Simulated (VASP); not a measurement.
A run of VASP 6.6.1 is set up as follows.

The input INCAR:

```
ALGO     = Fast           # electronic algorithm
EDIFF    = 1E-4           # SCF threshold, eV
EDIFFG   = -0.08          # ionic threshold
ENCUT    = 520            # plane-wave cutoff, eV
GGA      = PE             # functional
IBRION   = 2              # ionic algorithm
ISIF     = 3              # what is computed and relaxed
ISMEAR   = 0              # smearing method
KPAR     = 4            
LASPH    = T              # aspherical terms in the spheres
LCHARG   = F              # write CHGCAR
LREAL    = F              # projectors in reciprocal space
LWAVE    = F              # write WAVECAR
NELM     = 60             # most SCF steps
NSW      = 24             # ionic steps
PREC     = Normal         # precision mode
SIGMA    = 0.15           # smearing width, eV
```

KPOINTS

```
k-points
0
Gamma
  4 4 4
```

The input POSCAR:

```
Be3CdSe4
1.0
   -2.5503796000      2.5503796000      5.0650720200
    2.5503796000     -2.5503796000      5.0650720200
    2.5503796000      2.5503796000     -5.0650720200
Be Cd Se
3 1 4
Direct
    0.2500000000      0.7500000000      0.5000000000
    0.5000000000      0.5000000000      0.0000000000
    0.7500000000      0.2500000000      0.5000000000
    0.0000000000      0.0000000000      0.0000000000
    0.0000000000      0.5000000000      0.5000000000
    0.2580780100      0.2580780100      0.0000000000
    0.5000000000      0.0000000000      0.5000000000
    0.7419219900      0.7419219900      0.0000000000
```

Potentials or basis: VASP PAW PBE potentials, release 64 (Be, Cd, Se).

Command:

```sh
$ cat potpaw_PBE.64/Be/POTCAR potpaw_PBE.64/Cd/POTCAR potpaw_PBE.64/Se/POTCAR > POTCAR
$ mpirun -np 4 vasp_std > vasp.out
```

Q: What does it give for the band gap on the k mesh?

A: None (metal or under the smearing width).

Q: Estimate the relaxed cell.

A: a = 6.299 Å, b = 6.299 Å, c = 6.299 Å, α = 130.80°, β = 130.80°, γ = 72.12°.

Q: What does it give for the relaxed volume?

A: 17.51 Å³/atom.

Q: Estimate the space group after relaxing (to 0.05 Å).

A: I4/mmm (No. 139).

Final structure:
```
CELL_PARAMETERS angstrom
-2.62212 2.62212 5.09237
2.62212 -2.62212 5.09237
2.62212 2.62212 -5.09237
ATOMIC_POSITIONS crystal
Be 0.25000 0.75000 0.50000
Be 0.50000 0.50000 0.00000
Be 0.75000 0.25000 0.50000
Cd 0.00000 0.00000 0.00000
Se 0.00000 0.50000 0.50000
Se 0.27562 0.27562 0.00000
Se 0.50000 0.00000 0.50000
Se 0.72438 0.72438 0.00000
```

Caveat: the k mesh is coarse (spacing up to 0.44 Å⁻¹), so the values aren't converged.

Run time: the PBE cell relaxation behind this (8 atoms in its input) took 27 s (wall time) on 4 MPI ranks of Intel Xeon 6975P-C (Granite Rapids). The host was shared with other jobs.
